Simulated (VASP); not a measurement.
# SbPbClO2: single point with PBE

The system is SbPbClO2, a slab with vacuum.

```
Pb Sb O Cl
1.0
    -5.76488    0.00000    0.00000
     0.03727    5.55918    0.00000
     0.00000    0.00000  -15.77634
Pb Sb O Cl
2 2 4 2
Direct
  0.30810 0.24230 0.75777
  0.32734 0.68752 0.94026
  0.81102 0.28484 0.91426
  0.86197 0.77944 0.79644
  0.57223 0.05273 0.87533
  0.09268 0.52588 0.83648
  0.08381 0.04702 0.86300
  0.65221 0.55931 0.88093
  0.81040 0.34318 0.66200
  0.28216 0.71701 0.65185
```

The cell was built by a generator and needn't be a form met in nature.

* Program: VASP 6.6.1
* Task: single point
* Functional: PBE
* Potentials or basis: VASP PAW PBE potentials, release 64 (Pb_d, Sb, O, Cl)
* Cutoff: 520 eV
* k mesh: 3 × 3 × 1
* Occupations: fermi-dirac, width 0.05 eV
* Spin: no spin polarisation
* Dipole correction: no
* Further INCAR settings: ALGO = Fast; EDIFF = 1e-07; NBANDS = 49

| Quantity | Value |
| --- | --- |
| Largest force | 5.578 eV/Å |
| Band gap on the k mesh | 0.62 eV, indirect (least direct gap 0.70 eV) |

Forces in eV/Å, atoms in the order of the input:
```
Pb  -0.553 -0.117  2.530
Pb   0.570  1.534  0.004
Sb  -3.075 -3.990 -2.395
Sb  -0.167  0.635  2.491
O   -0.218 -0.101 -0.085
O    0.226  0.345 -1.429
O    1.410 -1.325 -0.383
O    1.713  2.722  1.647
Cl  -0.039 -0.242 -1.238
Cl   0.133  0.538 -1.141
```

Levels at points of the mesh, in eV from the valence-band top:
| k point | band 35 | band 36 | band 37 | band 38 | band 39 | band 40 | band 41 | band 42 |
| --- | --- | --- | --- | --- | --- | --- | --- | --- |
| (0.00, 0.00, 0.00) | -0.75 | -0.63 | -0.44 | -0.08 | 0.62 | 1.73 | 1.84 | 2.42 |

Run time: 5.2 min on 1 thread of Intel(R) Xeon(R) Platinum 8488C (Sapphire Rapids) (shared host), peak memory 0.58 GiB.

Caveat: spin-orbit coupling is left out, which as a rule narrows the gap of such compounds by several tenths of an eV. PBE gaps usually lie below the measured ones, often by a third to a half.
